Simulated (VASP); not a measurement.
Data:

```
Er
1.0
    1.79147    -3.10292     0.00000
    1.79147     3.10292     0.00000
    0.00000     0.00000     5.53475
Er
2
Cartesian
  1.79147   1.03431   1.38369
  1.79147  -1.03431   4.15106
```

The numbers are results of PBE GGA, VASP's PBE PAW potentials (set 64) (plane waves; VASP), not measurements. Numerical set-up: 480 eV cut-off, 12×12×6 Γ-centred mesh, first-order Methfessel-Paxton smearing of 0.10 eV, potentials Er_3.

The 4f electrons are frozen in the core of the lanthanide potential, so 4f levels and their magnetism are missing. Energy and stress use the plane-wave basis of the starting cell.

### Question
The ions, cell shape and volume at an external pressure of 30.0 GPa are relaxed. Which structure does the run end with?

### Answer

```
Er
1.0
    1.55219    -2.68846     0.00000
    1.55219     2.68846     0.00000
    0.00000     0.00000     5.02299
Er
2
Direct
  0.33333   0.66667   0.25000
  0.66667   0.33333   0.75000
```
Space group P6_3/mmc (194), at a tolerance of 0.03 Å.

### Question
How do energy and volume change from the first to the last step?

### Answer
The energy (σ→0) changes by +720.5 meV/atom and the volume by -31.9 %, in 13 ionic steps.

The crystal is Er in the hcp structure. This run relaxes it under an external pressure of 30 GPa. Symmetry was kept, so distortions that lower it aren't found, nor are other stackings of the close-packed layers. Real erbium has left hcp for such stackings at this pressure, so the result is compressed hcp Er, not the stable phase.
